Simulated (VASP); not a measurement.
These are PBEsol GGA, VASP's PBE PAW potentials (set 64) (plane waves; VASP) values and carry that method's errors.

VASP ran on this input.

### INCAR
```
! general
SYSTEM   = AlN
PREC     = Accurate
ENCUT    = 520
LREAL    = .FALSE.
LASPH    = .TRUE.

! electronic loop
EDIFF    = 1E-7
NELM     = 100
ALGO     = Normal

! smearing
ISMEAR   = 0
SIGMA    = 0.01

! functional
GGA      = PS

! ions
ISIF     = 2

! output
LWAVE    = .FALSE.
LCHARG   = .FALSE.

! other
LCALCPOL = .TRUE.
DIPOL    = 0.123 0.137 0.151
```

### POSCAR
```
AlN
1
    3.1117838002     0.0000000000     0.0000000000
   -1.5558919001     2.6948834108     0.0000000000
    0.0000000000     0.0000000000     4.9886762455
Al N
2 2
Direct
  0.6666670000   0.3333330000   0.4488884950
  0.3333330000   0.6666670000   0.9488884950
  0.6666670000   0.3333330000   0.9311115050
  0.3333330000   0.6666670000   0.4311115050
```

File KPOINTS:
```
Automatic
0
gamma
  9 9 5
```

POTCAR, in this order: Al N (PBE.64 set). Program: vasp_std.

The run wrote:

OSZICAR:
```
       N       E                     dE             d eps       ncg     rms          rms(c)
DAV:   1     0.522204042512E+02    0.52220E+02   -0.76521E+03   864   0.120E+03
DAV:   2    -0.310455905262E+02   -0.83266E+02   -0.75201E+02  1236   0.221E+02
DAV:   3    -0.351758818228E+02   -0.41303E+01   -0.41118E+01  1136   0.560E+01
DAV:   4    -0.352115256370E+02   -0.35644E-01   -0.35633E-01   992   0.592E+00
DAV:   5    -0.352120875937E+02   -0.56196E-03   -0.56185E-03  1116   0.736E-01    0.124E+01
DAV:   6    -0.303729644144E+02    0.48391E+01   -0.17135E+01  1056   0.313E+01    0.448E+00
DAV:   7    -0.303431968277E+02    0.29768E-01   -0.69776E-01   940   0.625E+00    0.293E+00
DAV:   8    -0.303071648133E+02    0.36032E-01   -0.84610E-02  1036   0.296E+00    0.442E-01
DAV:   9    -0.303025482866E+02    0.46165E-02   -0.18231E-02  1112   0.998E-01    0.241E-01
DAV:  10    -0.303028429136E+02   -0.29463E-03   -0.12025E-03   996   0.274E-01    0.127E-01
DAV:  11    -0.303027845574E+02    0.58356E-04   -0.14759E-04  1064   0.104E-01    0.219E-02
DAV:  12    -0.303027851242E+02   -0.56678E-06   -0.27793E-06  1020   0.172E-02    0.620E-03
DAV:  13    -0.303027847361E+02    0.38811E-06   -0.21651E-06  1064   0.112E-02    0.165E-03
DAV:  14    -0.303027847516E+02   -0.15530E-07   -0.44854E-08   592   0.229E-03
   1 F= -.30302785E+02 E0= -.30302785E+02  d E =-.625781E-28
```

### OUTCAR
```
------------------------ aborting loop because EDIFF is reached ----------------------------------------
  FORCE on cell =-STRESS in cart. coord.  units (eV):
  Direction    XX          YY          ZZ          XY          YZ          ZX
  --------------------------------------------------------------------------------------
  Total        4.8923805      4.8923791     -3.1937945      0.0000000      0.0000000     -0.0000000
  in kB      187.3682914    187.3682342   -122.3158783      0.0000000      0.0000000     -0.0000000
  external PRESSURE =      84.1402158 kB  Pullay stress =       0.0000000 kB
  volume of cell :       41.83
      direct lattice vectors                 reciprocal lattice vectors
     3.111783800  0.000000000  0.000000000     0.321359087  0.185536784  0.000000000
    -1.555891900  2.694883411  0.000000000     0.000000000  0.371073567  0.000000000
     0.000000000  0.000000000  4.988676245     0.000000000  0.000000000  0.200453978
 POSITION                                       TOTAL-FORCE (eV/Angst)
 -----------------------------------------------------------------------------------
      1.55589      0.89829      2.23936        -0.000000     -0.000000      0.523001
     -0.00000      1.79659      4.73370        -0.000000      0.000000      0.523001
      1.55589      0.89829      4.64501         0.000000      0.000000     -0.523001
     -0.00000      1.79659      2.15068        -0.000000     -0.000000     -0.523001
 -----------------------------------------------------------------------------------
    total drift:                               -0.000739      0.000427     -0.000005
  FREE ENERGIE OF THE ION-ELECTRON SYSTEM (eV)
  ---------------------------------------------------
  free  energy   TOTEN  =       -30.3027847516 eV

  energy  without entropy=      -30.3027847516  energy(sigma->0) =      -30.30278475

            Ionic dipole moment: p[ion]=(    -2.71348    -5.90718     2.93557 ) |e| Angst

 Total electronic dipole moment: p[elc]=(    -0.00001    -0.00000    -4.44481 ) |e| Angst
```
(Selected blocks of OUTCAR.)

The structure comes from a computed database's AlN entry (P6_3mc); how it stands against other phases isn't given here. It was relaxed first.
